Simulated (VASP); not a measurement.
Here is the system:

```
CELL_PARAMETERS angstrom
     11.00000     0.00000     0.00000
      0.00000    11.50000     0.00000
      0.00000     0.00000    12.00000
ATOMIC_POSITIONS crystal
  O  0.50000 0.50000 0.44958
  O  0.50000 0.50000 0.55042
```

Level of theory: PBE GGA, VASP's PBE PAW potentials (set 64) (plane waves; VASP). Numerical set-up: PREC = Normal, EDIFF = 1E-5, 400 eV cut-off, 1×1×1 Γ-centred mesh, Gaussian smearing of 0.010 eV, potentials O. Starting moments (MAGMOM): 2*1.0000. The cell's moment is fixed (NUPDOWN = 2).

The box is held fixed and only the ions move. At this cut-off the printed pressure carries a Pulay error.

Q: The ions are relaxed. Give the cell that the relaxation ends in.

A: 
```
CELL_PARAMETERS angstrom
     11.00000     0.00000     0.00000
      0.00000    11.50000     0.00000
      0.00000     0.00000    12.00000
ATOMIC_POSITIONS crystal
  O  0.50000 0.50000 0.44856
  O  0.50000 0.50000 0.55144
``` The cell ends with 2.00 μB, on the sites 0.81 0.81 μB.

Q: How much energy does the relaxation gain?

A: The energy (σ→0) changes by -11.4 meV/atom, in 4 ionic steps.

```
step  E(σ→0) (eV)  max force (eV/Å)  pressure (GPa)  volume (Å³)
----  -----------  ----------------  --------------  -----------
1         -9.8655             1.926           -0.07      1518.00
2         -9.2371             6.712           -0.48      1518.00
3         -9.8882             0.121           -0.16      1518.00
4         -9.8883             0.011           -0.15      1518.00
```

The cell is a molecule in a box.
